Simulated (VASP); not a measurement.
OSZICAR of a VASP run on MnAs (NiAs type):

**OSZICAR**
```
       N       E                     dE             d eps       ncg     rms          rms(c)
DAV:   1     0.363155608956E+03    0.36316E+03   -0.19324E+04  6608   0.163E+03
DAV:   2    -0.752136237388E+01   -0.37068E+03   -0.35763E+03  6440   0.460E+02
DAV:   3    -0.278042115801E+02   -0.20283E+02   -0.19708E+02  7380   0.116E+02
DAV:   4    -0.281652334413E+02   -0.36102E+00   -0.35977E+00  6861   0.153E+01
DAV:   5    -0.281697041547E+02   -0.44707E-02   -0.44698E-02  7314   0.187E+00    0.264E+01
DAV:   6    -0.283214510302E+02   -0.15175E+00   -0.28050E+01  6833   0.586E+01    0.148E+01
DAV:   7    -0.266087332173E+02    0.17127E+01   -0.12393E+01  6628   0.407E+01    0.853E+00
DAV:   8    -0.265172503172E+02    0.91483E-01   -0.63676E-01  6577   0.673E+00    0.286E+00
DAV:   9    -0.265103335854E+02    0.69167E-02   -0.72219E-02  7015   0.268E+00    0.932E-01
DAV:  10    -0.265111957925E+02   -0.86221E-03   -0.65455E-03  7137   0.691E-01    0.417E-01
DAV:  11    -0.265113936676E+02   -0.19788E-03   -0.13529E-03  6931   0.279E-01    0.148E-01
DAV:  12    -0.265114364297E+02   -0.42762E-04   -0.15233E-04  6582   0.120E-01    0.612E-02
DAV:  13    -0.265114362965E+02    0.13323E-06   -0.47935E-05  7043   0.688E-02    0.158E-02
DAV:  14    -0.265114392076E+02   -0.29111E-05   -0.31299E-06  5226   0.169E-02    0.554E-03
DAV:  15    -0.265114403878E+02   -0.11802E-05   -0.32057E-07  3266   0.536E-03    0.255E-03
DAV:  16    -0.265114401541E+02    0.23367E-06   -0.61561E-08  3251   0.248E-03
   1 F= -.13282526E+02 E0= -.13282504E+02  d E =-.132825E+02  mag=     1.9385
```

Q: Which electronic solver shows in the log?

A: It is blocked Davidson (ALGO = Normal, or the opening steps of other solvers). The INCAR had ALGO = Normal.

Q: How was spin treated?

A: Collinear spin (ISPIN = 2): the summary line carries one mag value, 1.94 μB in the cell.

Q: Can the final energy be trusted as converged?

A: The calculation finished and met its thresholds. It stopped with EDIFF = 1E-6, NELM = 100, NSW = 40 and EDIFFG = -0.02 after 1 ionic step (PBE GGA, plane waves, VASP's PBE PAW potentials (set 64)).

The compound is MnAs in the NiAs type structure. It was relaxed first under an external pressure of 45 GPa, and this run keeps that pressure (PSTRESS = 450). F and E0 in the summary line therefore include the PV term: F = -13.28 eV is an enthalpy, while the energy without PV is the -26.51 eV of the last DAV line.
